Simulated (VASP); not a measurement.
All values below come from PBE GGA with D4 dispersion, VASP's PBE PAW potentials (set 64) (plane waves; VASP).

VASP ran on this input.

### INCAR
```
ALGO = Normal   # blocked Davidson
IVDW = 13   # D4
ISIF = 3
NELM = 100   # most electronic steps
LASPH = .TRUE.   # aspherical one-centre terms
EDIFFG = -0.02
ENCUT = 520   # plane-wave cut-off (eV)
GGA = PE   # PBE
EDIFF = 1E-6   # SCF stop (eV)
LWAVE = .FALSE.
SIGMA = 0.1   # width (eV)
SYSTEM = Mg2Sn
LREAL = .FALSE.
LMAXMIX = 4   # l cut-off of mixed one-centre charges
NSW = 60   # most ionic steps
ISMEAR = 1   # Methfessel-Paxton
LCHARG = .FALSE.
IBRION = 2   # conjugate gradients
PREC = Accurate
```

### KPOINTS
```
Automatic mesh
0
Gamma
7 7 7
0 0 0
```

File POSCAR:
```
Mg2Sn
1
    0.0000000000     3.3712294990     3.3712294990
    3.3712294990    -0.0000000000     3.3712294990
    3.3712294990     3.3712294990     0.0000000000
Mg Sn
2 1
Direct
  0.2500000000   0.2500000000   0.2500000000
  0.7500000000   0.7500000000   0.7500000000
  0.0000000000   0.0000000000   1.0000000000
```

POTCAR, in this order: Mg Sn_d (PBE.64 set). Program: vasp_std.

The run wrote:

OUTCAR:
```
 ion  position               nearest neighbor table
   1  0.250  0.250  0.250-   3 2.92   3 2.92   3 2.92   3 2.92   2 3.37   2 3.37   2 3.37   2 3.37
                             2 3.37   2 3.37
   2  0.750  0.750  0.750-   3 2.92   3 2.92   3 2.92   3 2.92   1 3.37   1 3.37   1 3.37   1 3.37
                             1 3.37   1 3.37
   3  0.000  0.000  0.000-   2 2.92   2 2.92   2 2.92   1 2.92   2 2.92   1 2.92   1 2.92   1 2.92
  LATTYP: Found a face centered cubic cell.
 ALAT       =     6.7424589980
 Subroutine PRICEL returns:
 Original cell was already a primitive cell.
 Subroutine GETGRP returns: Found 48 space group operations
The static configuration has the point symmetry O_h .
The dynamic configuration has the point symmetry O_h .
 Subroutine INISYM returns: Found 48 space group operations
 Subroutine IBZKPT returns following result:
 Found     20 irreducible k-points:

 Following reciprocal coordinates:
            Coordinates               Weight
  0.000000  0.000000  0.000000      1.000000
  0.142857  0.000000  0.000000      8.000000
  0.285714  0.000000  0.000000      8.000000
  0.428571  0.000000  0.000000      8.000000
  0.142857  0.142857  0.000000      6.000000
  0.285714  0.142857  0.000000     24.000000
  0.428571  0.142857  0.000000     24.000000
 -0.428571  0.142857  0.000000     24.000000
 -0.285714  0.142857  0.000000     24.000000
 -0.142857  0.142857  0.000000     12.000000
  0.285714  0.285714  0.000000      6.000000
  0.428571  0.285714  0.000000     24.000000
 -0.428571  0.285714  0.000000     24.000000
 -0.285714  0.285714  0.000000     12.000000
  0.428571  0.428571  0.000000      6.000000
 -0.428571  0.428571  0.000000     12.000000
  0.428571  0.285714  0.142857     24.000000
 -0.428571  0.285714  0.142857     48.000000
 -0.428571  0.428571  0.142857     24.000000
 -0.285714  0.428571  0.142857     24.000000
   k-points           NKPTS =     20   k-points in BZ     NKDIM =     20   number of bands    NBANDS=     13
   number of dos      NEDOS =    301   number of ions     NIONS =      3
   total plane-waves  NPLWV =  46656
   dimension x,y,z NGX =    36 NGY =   36 NGZ =   36
   dimension x,y,z NGXF=    72 NGYF=   72 NGZF=   72
   ions per type =               2   1
   PREC   = accura    normal or accurate (medium, high low for compatibility)
   ISTART =      0    job   : 0-new  1-cont  2-samecut
   ICHARG =      2    charge: 1-file 2-atom 10-const
   ISPIN  =      1    spin polarized calculation?
   LNONCOLLINEAR =      F non collinear calculations
   LSORBIT =      F    spin-orbit coupling
   INIWAV =      1    electr: 0-lowe 1-rand  2-diag
   ENCUT  =  520.0 eV  38.22 Ry    6.18 a.u.   8.86  8.86  8.86*2*pi/ulx,y,z
   NELM   =    100;   NELMIN=  2; NELMDL= -5     # of ELM steps
   EDIFF  = 0.1E-05   stopping-criterion for ELM
   LREAL  =      F    real-space projection
   NLSPLINE    = F    spline interpolate recip. space projectors
   LMAXMIX     =    4 max onsite mixed and CHGCAR
   VOSKOWN=      0    Vosko Wilk Nusair interpolation
   EDIFFG = -.2E-01   stopping-criterion for IOM
   NSW    =     60    number of steps for IOM
   NBLOCK =      1;   KBLOCK =     60    inner block; outer block
   IBRION =      2    ionic relax: 0-MD 1-quasi-New 2-CG
   NFREE  =      1    steps in history (QN), initial steepest desc. (CG)
   ISIF   =      3    stress and relaxation
   ISYM   =      2    0-nonsym 1-usesym 2-fastsym
   TEIN   =    0.0    initial temperature
   TEBEG  =    0.0;   TEEND  =   0.0 temperature during run
   SMASS  =  -3.00    Nose mass-parameter (am)
   PSTRESS=    0.0 pullay stress
   NELECT =      18.0000    total number of electrons
   EFERMI =   0.00;   METHOD = LEGACY
   ISMEAR =     1;   SIGMA  =   0.10  broadening in eV -4-tet -1-fermi 0-gaus
   IALGO  =     38    algorithm
   LDIAG  =      T    sub-space diagonalisation (order eigenvalues)
...
```

**OSZICAR**
```
       N       E                     dE             d eps       ncg     rms          rms(c)
DAV:   1     0.882927486309E+02    0.88293E+02   -0.85192E+03   520   0.143E+03
DAV:   2    -0.576254924434E+00   -0.88869E+02   -0.87117E+02   525   0.310E+02
DAV:   3    -0.752913636468E+01   -0.69529E+01   -0.68930E+01   673   0.851E+01
DAV:   4    -0.770119651720E+01   -0.17206E+00   -0.17201E+00   583   0.144E+01
DAV:   5    -0.770822933604E+01   -0.70328E-02   -0.70327E-02   727   0.275E+00    0.326E+00
DAV:   6    -0.747412160814E+01    0.23411E+00   -0.26174E-01   625   0.230E+00    0.185E+00
DAV:   7    -0.741123341877E+01    0.62888E-01   -0.21836E-01   605   0.317E+00    0.468E-01
DAV:   8    -0.741259493990E+01   -0.13615E-02   -0.15387E-02   610   0.167E+00    0.170E-01
DAV:   9    -0.741283428279E+01   -0.23934E-03   -0.13499E-03   670   0.482E-01    0.341E-02
DAV:  10    -0.741282618489E+01    0.80979E-05   -0.11759E-04   571   0.722E-02    0.136E-02
DAV:  11    -0.741283930993E+01   -0.13125E-04   -0.53781E-05   578   0.685E-02    0.995E-03
DAV:  12    -0.741283924268E+01    0.67253E-07   -0.18377E-06   552   0.180E-02
   1 F= -.80901123E+01 E0= -.80903454E+01  d E =-.809011E+01
       N       E                     dE             d eps       ncg     rms          rms(c)
DAV:   1    -0.741294025575E+01   -0.10095E-03   -0.55872E-02   645   0.396E+00    0.269E-01
DAV:   2    -0.741070622065E+01    0.22340E-02   -0.42256E-03   635   0.109E+00    0.119E-01
DAV:   3    -0.741026610701E+01    0.44011E-03   -0.11618E-03   660   0.546E-01    0.234E-02
DAV:   4    -0.741024175155E+01    0.24355E-04   -0.53429E-05   556   0.734E-02    0.657E-03
DAV:   5    -0.741024042640E+01    0.13251E-05   -0.29882E-06   632   0.156E-02    0.263E-03
DAV:   6    -0.741024088877E+01   -0.46237E-06   -0.10212E-06   295   0.167E-02
   2 F= -.80904131E+01 E0= -.80906278E+01  d E =-.300765E-03
```

OUTCAR:
```
------------------------ aborting loop because EDIFF is reached ----------------------------------------
  Edisp (eV):   -0.68017
  FORCE on cell =-STRESS in cart. coord.  units (eV):
  Direction    XX          YY          ZZ          XY          YZ          ZX
  --------------------------------------------------------------------------------------
  Total      -0.02706    -0.02706    -0.02706    -0.00000     0.00000    -0.00000
  in kB      -0.56798    -0.56798    -0.56798    -0.00000     0.00000    -0.00000
  external pressure =       -0.57 kB  Pullay stress =        0.00 kB
  volume of cell :       76.32
      direct lattice vectors                 reciprocal lattice vectors
    -0.000000000  3.366683103  3.366683103    -0.148514126  0.148514126  0.148514126
     3.366683103  0.000000000  3.366683103     0.148514126 -0.148514126  0.148514126
     3.366683103  3.366683103  0.000000000     0.148514126  0.148514126 -0.148514126
  FREE ENERGIE OF THE ION-ELECTRON SYSTEM (eV)
  ---------------------------------------------------
  free  energy   TOTEN  =        -8.0904130918 eV

  energy  without entropy=       -8.0910571307  energy(sigma->0) =       -8.09062777

 reached required accuracy - stopping structural energy minimisation
```
(Selected blocks of OUTCAR.)

File CONTCAR:
```
Mg2Sn
   1.00000000000000
    -0.0000000000000000    3.3666831028016198    3.3666831028016198
     3.3666831028016198    0.0000000000000000    3.3666831028016198
     3.3666831028016198    3.3666831028016198    0.0000000000000000
  Mg              Sn
     2     1
Direct
     0.2500000000000000    0.2500000000000000    0.2500000000000000
     0.7500000000000000    0.7500000000000000    0.7500000000000000
     1.0000000000000000    0.0000000000000000    1.0000000000000000
```

The compound is Mg2Sn in the antifluorite structure. This run relaxes it. Symmetry was kept, so distortions that lower it aren't found. The start is the result of an earlier pass.
